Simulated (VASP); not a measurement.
Here is the system:

```yaml
crystal:
  lattice:
    - [0.00000, 2.71888, 2.71888]
    - [2.67870, 0.04018, 2.67870]
    - [2.67870, 2.67870, 0.04018]
  atoms:
    - { symbol: Co, position: [0.00000, 0.00000, 0.00000] }
    - { symbol: Si, position: [0.25000, 0.25000, 0.25000] }
    - { symbol: Si, position: [0.75000, 0.75000, 0.75000] }
```

Calculation: PBE GGA, VASP's PBE PAW potentials (set 64) (plane waves; VASP 6.6.1). Numerical set-up: 480 eV cut-off, 10×10×10 Γ-centred mesh, first-order Methfessel-Paxton smearing of 0.10 eV, potentials Co Si.

Problem. Which forces act on the atoms, in eV/Å?

Solution. 
```json
[
 {"atom": "Co1", "Fx": "0.000", "Fy": "0.000", "Fz": "0.000"},
 {"atom": "Si2", "Fx": "-0.258", "Fy": "0.000", "Fz": "0.000"},
 {"atom": "Si3", "Fx": "0.258", "Fy": "0.000", "Fz": "0.000"}
]
```

Problem. Give the stress tensor in GPa (positive for a compressed cell).

Solution. 
```
 0.35   0.00   0.00
 0.00   0.19  -4.66
 0.00  -4.66   0.19
```
The pressure is its mean diagonal, 0.25 GPa.

The compound is CoSi2 in the fluorite structure. This cell was strained or had an atom moved on purpose. The run is not spin-polarised, so no magnetic state was tried. The electron count is odd and the run is not spin-polarised, which forces a metal.
